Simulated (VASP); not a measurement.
```cif
data_Br4Na4
_chemical_formula_sum 'Na4 Br4'
_space_group_name_H-M_alt 'Fm-3m'
_space_group_IT_number 225
_space_group_name_Hall '-F 4 2 3'
_cell_length_a 6.01813
_cell_length_b 6.01813
_cell_length_c 6.01813
_cell_angle_alpha 90.000
_cell_angle_beta 90.000
_cell_angle_gamma 90.000
loop_
_atom_site_label
_atom_site_type_symbol
_atom_site_symmetry_multiplicity
_atom_site_Wyckoff_symbol
_atom_site_fract_x
_atom_site_fract_y
_atom_site_fract_z
_atom_site_occupancy
Na1 Na 4 a 0.00000 0.00000 0.00000 1
Br1 Br 4 b 0.50000 0.50000 0.50000 1
```
(The calculation used a cell of 2 atoms; values per cell refer to that cell.)

These are PBE GGA, VASP's PBE PAW potentials (set 64) (plane waves; VASP 6.6.1) values and carry that method's errors. Run with 480 eV cut-off, 8×8×8 Γ-centred mesh, Gaussian smearing of 0.050 eV, potentials Na_pv Br.

Each relaxation starts from this cell; other phases were not tried.

Task: The cell is relaxed at 1 GPa. What happens?

Result: The volume per atom goes from 27.25 to 26.22 Å³ (-3.8 %), and the cell becomes a = b = c = 5.9414 Å, α = β = γ = 90.00°, space group Fm-3m. The gap on the mesh goes from 4.09 to 4.20 eV.

Task: The cell is relaxed at 30 GPa. What happens?

Result: The volume per atom goes from 27.25 to 16.83 Å³ (-38.2 %), and the cell becomes a = b = c = 5.1251 Å, α = β = γ = 90.00°, space group Fm-3m. The gap on the mesh goes from 4.09 to 5.90 eV.

Failed runs are left out, and for metals the shear rows, which the mesh's noise covers.

The compound is NaBr in the rock salt structure.
